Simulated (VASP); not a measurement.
# CsCrN (P4/mmm) in VASP: single point with LDA+U

Aim: the single point of CsCrN with LDA+U.

Program: VASP 6.6.1. These are calculated values, not measurements. Logs are shortened: lines on timing, memory, paths and dates and some standing lists are left out, and cuts for length are marked.

**1. Starting point**

The structure is tetragonal, space group P4/mmm (No. 123). The conventional cell has a = 3.952 Å, b = 3.952 Å, c = 3.034 Å, α = 90.00°, β = 90.00°, γ = 90.00°. Cs (site symmetry 4/mmm) is surrounded by 2 Cr at 1.52 Å. Cr (site symmetry 4/mmm) has 2 Cs at 1.52 Å as nearest neighbours. Around N (site symmetry 4/mmm) lie 4 Cs at 2.79 Å and 2 N at 3.03 Å and 8 Cr at 3.18 Å.

The cell was built by a generator and needn't be a form met in nature.

**2. Single point, LDA+U, collinear spin, antiferromagnetic start**

Input file run.py:

```python
from ase.calculators.vasp import Vasp
from ase.dft.bandgap import bandgap
from ase.io import read

atoms = read('POSCAR')
atoms.set_initial_magnetic_moments([0.0, 0.0, 3.0, -3.0, 0.0, 0.0])
calc = Vasp(
    directory='calc',
    xc='lda',
    pp='LDA',
    setups='minimal',
    prec='Accurate',
    encut=500,
    ediff=1e-07,
    ismear=0,
    sigma=0.05,
    lreal=False,
    lasph=True,
    nelm=120,
    algo='Fast',
    isif=2,
    lwave=False,
    lcharg=False,
    ispin=2,
    lorbit=11,
    nupdown=0,
    lmaxmix=4,
    ldautype=2,
    ldauprint=1,
    ldau_luj={'Cr': {'L': 2, 'U': 3, 'J': 1.0}},
    kpts=[2, 2, 2],
    gamma=True,
    nbands=33,
)
atoms.calc = calc

print('energy (eV):', atoms.get_potential_energy())
print('free energy (eV):', atoms.get_potential_energy(force_consistent=True))
print('forces (eV/A):')
print(atoms.get_forces())
print('stress (eV/A^3, Voigt):', atoms.get_stress())
print('Fermi level (eV):', calc.get_fermi_level())
print('moment (muB):', atoms.get_magnetic_moment())
print('site moments (muB):', atoms.get_magnetic_moments())
gap, top, bottom = bandgap(calc)
print('band gap (eV):', gap, 'from (spin, k, band)', top, 'to', bottom)
```

Input file POSCAR:

```
CsCrN
1.0
    0.0000000000      3.9522727300      3.0335445500
    3.9522727300      0.0000000000      3.0335445500
    3.9522727300      3.9522727300      0.0000000000
Cs Cr N
2 2 2
Direct
    0.0000000000      0.0000000000      0.5000000000
    0.5000000000      0.5000000000      0.0000000000
    0.2500000000      0.2500000000      0.2500000000
    0.7500000000      0.7500000000      0.7500000000
    0.0000000000      0.0000000000      0.0000000000
    0.5000000000      0.5000000000      0.5000000000
```

Potentials or basis: VASP PAW LDA potentials, release 64 (Cs_sv, Cr, N).

On the command line:

```
> python run.py
```

The program printed:

```text
energy (eV): 68.67409175
free energy (eV): 68.67262544
forces (eV/A):
[[-0.  0. -0.]
 [-0.  0. -0.]
 [ 0.  0.  0.]
 [ 0. -0.  0.]
 [-0.  0.  0.]
 [ 0. -0. -0.]]
stress (eV/A^3, Voigt): [ 0.07793865  0.07793865 -5.11177901 -0.         -0.         -0.        ]
Fermi level (eV): 4.32751615
moment (muB): 0.0
site moments (muB): [ 0.     0.     0.001 -0.001  0.     0.   ]
band gap (eV): 0.0 from (spin, k, band) (None, None, None) to (None, None, None)
```

OUTCAR:

```text
ENCUT = 500.000000
   NUPDOWN = 0.000000
   EDIFF = 1.00e-07
   PREC = Accurate
   ISIF = 2
   ISMEAR = 0
   ISPIN = 2
   LORBIT = 11
   NELM = 120
   LASPH = .TRUE.
   LREAL = .FALSE.

 ion  position               nearest neighbor table
   1  0.000  0.000  0.500-   3 1.52   4 1.52   2 3.03   2 3.03
   2  0.500  0.500  0.000-   3 1.52   4 1.52   1 3.03   1 3.03
   3  0.250  0.250  0.250-   1 1.52   2 1.52   4 3.03   4 3.03
   4  0.750  0.750  0.750-   1 1.52   2 1.52   3 3.03   3 3.03
   5  0.000  0.000  0.000-
   6  0.500  0.500  0.500-

 -----------------------------------------------------------------------------
|                                                                             |
|           W    W    AA    RRRRR   N    N  II  N    N   GGGG   !!!           |
|           W    W   A  A   R    R  NN   N  II  NN   N  G    G  !!!           |
|           W    W  A    A  R    R  N N  N  II  N N  N  G       !!!           |
|           W WW W  AAAAAA  RRRRR   N  N N  II  N  N N  G  GGG   !            |
|           WW  WW  A    A  R   R   N   NN  II  N   NN  G    G                |
|           W    W  A    A  R    R  N    N  II  N    N   GGGG   !!!           |
|                                                                             |
|     The distance between some ions is very small. Please check the          |
|     nearest-neighbor list in the OUTCAR file.                               |
|     I HOPE YOU KNOW WHAT YOU ARE DOING!                                     |
|                                                                             |
 -----------------------------------------------------------------------------

  LATTYP: Found a body centered tetragonal cell.
 ALAT       =     5.5893576970
 C/A-ratio  =     1.0854716103

  Lattice vectors:

 A1 = (   0.0000000000,  -3.9522727300,  -3.0335445500)
 A2 = (   0.0000000000,   3.9522727300,  -3.0335445500)
 A3 = (   3.9522727300,   0.0000000000,   3.0335445500)

Analysis of symmetry for initial positions (statically):
=====================================================================
 Subroutine PRICEL returns following result:

  LATTYP: Found a simple tetragonal cell.
 ALAT       =     3.9522727300
 C/A-ratio  =     0.7675443364
[... 12 lines left out ...]
 Subroutine GETGRP returns: Found 16 space group operations
 (whereof 16 operations were pure point group operations)
 out of a pool of 16 trial point group operations.

The static configuration has the point symmetry D_4h.

Analysis of symmetry for dynamics (positions and initial velocities):
=====================================================================
 Subroutine PRICEL returns following result:

  LATTYP: Found a simple tetragonal cell.
 ALAT       =     3.9522727300
 C/A-ratio  =     0.7675443364
[... 12 lines left out ...]
 Subroutine GETGRP returns: Found 16 space group operations
 (whereof 16 operations were pure point group operations)
 out of a pool of 16 trial point group operations.

The dynamic configuration has the point symmetry D_4h.

Analysis of structural, dynamic, and magnetic symmetry:
=====================================================================
 Subroutine PRICEL returns following result:

  LATTYP: Found a simple tetragonal cell.
 ALAT       =     3.9522727300
 C/A-ratio  =     0.7675443364
[... 12 lines left out ...]
 Subroutine GETGRP returns: Found 16 space group operations
 (whereof 16 operations were pure point group operations)
 out of a pool of 16 trial point group operations.
[... 159 lines left out ...]

atom =   4  type =  2  l = 2

 onsite density matrix

spin component  1

  0.2194  0.0000 -0.0000 -0.0000 -0.0000
  0.0000  1.0002  0.0000 -0.0000  0.0000
 -0.0000  0.0000  1.4137  0.0000 -0.0000
 -0.0000 -0.0000  0.0000  1.0002 -0.0000
 -0.0000  0.0000 -0.0000 -0.0000  0.8409

spin component  2

  0.2197  0.0000 -0.0000 -0.0000  0.0000
  0.0000  1.0002  0.0000 -0.0000  0.0000
 -0.0000  0.0000  1.4138  0.0000 -0.0000
 -0.0000 -0.0000  0.0000  1.0002 -0.0000
  0.0000  0.0000 -0.0000 -0.0000  0.8413

 occupancies and eigenvectors

  o =  0.2194  v =  1.0000  0.0000  0.0000  0.0000  0.0000  0.0000  0.0000  0.0000  0.0000  0.0000      0.0000  0.0000  0.0000  0.0000  0.0000  0.0000  0.0000  0.0000  0.0000  0.0000
  o =  0.2197  v =  0.0000  0.0000  0.0000  0.0000  0.0000  1.0000  0.0000  0.0000  0.0000  0.0000      0.0000  0.0000  0.0000  0.0000  0.0000  0.0000  0.0000  0.0000  0.0000  0.0000
  o =  0.8409  v =  0.0000 -0.0000 -0.0000 -0.0000 -1.0000  0.0000  0.0000  0.0000  0.0000  0.0000      0.0000  0.0000  0.0000  0.0000  0.0000  0.0000  0.0000  0.0000  0.0000  0.0000
  o =  0.8413  v =  0.0000  0.0000  0.0000  0.0000  0.0000  0.0000 -0.0000  0.0000 -0.0000  1.0000      0.0000  0.0000  0.0000  0.0000  0.0000  0.0000  0.0000  0.0000  0.0000  0.0000
  o =  1.0002  v =  0.0000  0.8946 -0.0000 -0.4468 -0.0000  0.0000  0.0000  0.0000  0.0000  0.0000      0.0000  0.0000  0.0000  0.0000  0.0000  0.0000  0.0000  0.0000  0.0000  0.0000
  o =  1.0002  v =  0.0000  0.4468  0.0000  0.8946 -0.0000  0.0000  0.0000  0.0000  0.0000  0.0000      0.0000  0.0000  0.0000  0.0000  0.0000  0.0000  0.0000  0.0000  0.0000  0.0000
  o =  1.0002  v =  0.0000  0.0000  0.0000  0.0000  0.0000  0.0000 -0.8589  0.0000  0.5121 -0.0000      0.0000  0.0000  0.0000  0.0000  0.0000  0.0000  0.0000  0.0000  0.0000  0.0000
  o =  1.0002  v =  0.0000  0.0000  0.0000  0.0000  0.0000  0.0000  0.5121  0.0000  0.8589  0.0000      0.0000  0.0000  0.0000  0.0000  0.0000  0.0000  0.0000  0.0000  0.0000  0.0000
  o =  1.4137  v =  0.0000 -0.0000 -1.0000  0.0000  0.0000  0.0000  0.0000  0.0000  0.0000  0.0000      0.0000  0.0000  0.0000  0.0000  0.0000  0.0000  0.0000  0.0000  0.0000  0.0000
  o =  1.4138  v =  0.0000  0.0000  0.0000  0.0000  0.0000  0.0000 -0.0000 -1.0000  0.0000  0.0000      0.0000  0.0000  0.0000  0.0000  0.0000  0.0000  0.0000  0.0000  0.0000  0.0000

 number of electron      39.9999999 magnetization       0.0000000

 Free energy of the ion-electron system (eV)
  ---------------------------------------------------
  ext. energy  EPLUGINS =         0.00000000
  ---------------------------------------------------
  free energy    TOTEN  =        68.67262544 eV

  energy without entropy =       68.67555806  energy(sigma->0) =       68.67409175

 E-fermi :   4.3275     XC(G=0): -11.0146

 val. band max:        4.2732407049   @ k =   0.0000   0.0000   0.0000
 cond. band min:       4.3795401669   @ k =   0.5000   0.5000   0.0000
 fundamental gap:      0.1062994620
 Fermi energy:         4.3275161538

 spin component 1

 k-point     1 :       0.0000    0.0000    0.0000
  band No.  band energies     occupation
      1     -20.5444      1.00000
      2     -14.0971      1.00000
      3      -9.8045      1.00000
      4      -9.8045      1.00000
      5      -9.0245      1.00000
      6      -8.5597      1.00000
[... 129 lines left out ...]
     31      12.0772      0.00000
     32      14.9650      0.00000
 Fermi energy:         4.3275161538

 spin component 2

 k-point     1 :       0.0000    0.0000    0.0000
  band No.  band energies     occupation
      1     -20.5444      1.00000
      2     -14.0971      1.00000
      3      -9.8045      1.00000
      4      -9.8045      1.00000
      5      -9.0245      1.00000
      6      -8.5597      1.00000
[... 129 lines left out ...]
     31      12.0772      0.00000
     32      14.9484      0.00000
 [bands above 32 left out]

------------------------ aborting loop because EDIFF is reached ----------------------------------------

  FORCE on cell =-STRESS in cart. coord.  units (eV):
  Direction    XX          YY          ZZ          XY          YZ          ZX
  --------------------------------------------------------------------------------------
  -------------------------------------------------------------------------------------
  Total       -7.3862990     -7.3862990    484.4467678      0.0000000      0.0000000      0.0000000
  in kB     -124.8714860   -124.8714860   8189.9728194      0.0000000      0.0000000      0.0000000
  external PRESSURE =    2646.7432825 kB  Pullay stress =       0.0000000 kB

 VOLUME and BASIS-vectors are now :
 -----------------------------------------------------------------------------
  energy-cutoff  :      500.00
  volume of cell :       94.77
      direct lattice vectors                 reciprocal lattice vectors
     0.000000000  3.952272730  3.033544550    -0.126509488  0.126509488  0.164823688
     3.952272730  0.000000000  3.033544550     0.126509488 -0.126509488  0.164823688
     3.952272730  3.952272730  0.000000000     0.126509488  0.126509488 -0.164823688

 POSITION                                       TOTAL-FORCE (eV/Angst)
 -----------------------------------------------------------------------------------
      1.97614      1.97614      0.00000        -0.000000      0.000000     -0.000000
      1.97614      1.97614      3.03354        -0.000000      0.000000     -0.000000
      1.97614      1.97614      1.51677         0.000000      0.000000      0.000000
      5.92841      5.92841      4.55032         0.000000     -0.000000      0.000000
      0.00000      0.00000      0.00000        -0.000000      0.000000      0.000000
      3.95227      3.95227      3.03354         0.000000     -0.000000     -0.000000
 -----------------------------------------------------------------------------------
    total drift:                                0.000000      0.000000      0.000000

  FREE ENERGIE OF THE ION-ELECTRON SYSTEM (eV)
  ---------------------------------------------------
  free  energy   TOTEN  =        68.6726254375 eV

  energy  without entropy=       68.6755580610  energy(sigma->0) =       68.67409175

 total charge

# of ion       s       p       d       tot
------------------------------------------
    1        1.983   4.022   1.192   7.196
    2        1.983   4.022   1.192   7.196
    3        0.974   1.345   8.756  11.075
    4        0.974   1.345   8.756  11.075
    5        1.346   1.968   0.000   3.314
    6        1.346   1.968   0.000   3.314
--------------------------------------------------
tot          8.605  14.669  19.896  43.169

 magnetization (x)

# of ion       s       p       d       tot
------------------------------------------
    1        0.000   0.000   0.000   0.000
    2        0.000   0.000   0.000   0.000
    3        0.000   0.000   0.001   0.001
    4       -0.000  -0.000  -0.001  -0.001
    5        0.000   0.000   0.000   0.000
    6        0.000   0.000   0.000   0.000
--------------------------------------------------
tot          0.000   0.000   0.000   0.000
```

INCAR:

```text
ENCUT = 500.000000
SIGMA = 0.050000
NUPDOWN = 0.000000
EDIFF = 1.00e-07
ALGO = Fast
PREC = Accurate
ISIF = 2
ISMEAR = 0
ISPIN = 2
LDAUPRINT = 1
LDAUTYPE = 2
LMAXMIX = 4
LORBIT = 11
NBANDS = 33
NELM = 120
LASPH = .TRUE.
LCHARG = .FALSE.
LWAVE = .FALSE.
LREAL = .FALSE.
LDAU = .TRUE.
LDAUL = -1 2 -1
LDAUU = 0.000 3.000 0.000
LDAUJ = 0.000 1.000 0.000
MAGMOM = 2*0.0000 1*3.0000 1*-3.0000 2*0.0000
```

It took 34 s on 1 thread of Intel Xeon 6975P-C (Granite Rapids), shared host; peak memory 0.21 GiB.

These settings aren't checked as converged (typed here: k = 2 × 2 × 2): the numbers below hold their error.

Results:

| Item | Value |
| --- | --- |
| Free energy | 68.6726 eV |
| Pressure | 264.7 GPa |
| Net moment | 0.00 μB per cell |
| All electrons inside the program's atomic spheres | Cs 7.20; Cr 11.07; N 3.31 |

Caveat: the k mesh is coarse (spacing up to 0.76 Å⁻¹), so the values aren't converged; the starting moments collapsed, and a magnetic state may lie lower; the pressure on the cell as given is tens of GPa; the total moment is fixed, so each spin has its own Fermi level.

**3. The reference run**

An earlier run on the cell as given: functional PBE; potentials or basis VASP PAW PBE potentials, release 64 (Cs_sv, Cr_pv, N); cutoff 520 eV; k mesh 7 × 7 × 9; occupations fermi-dirac, width 0.05 eV; collinear spin, ferromagnetic start; starting moments [0.0, 3.0, 0.0] μB.

- Pressure: 319.3 GPa
- Band gap on the k mesh: none (metal or under the smearing width)
- Net moment: 0.01 μB per cell
- All electrons inside the program's atomic spheres: Cs 8.17; Cr 15.58; N 3.36
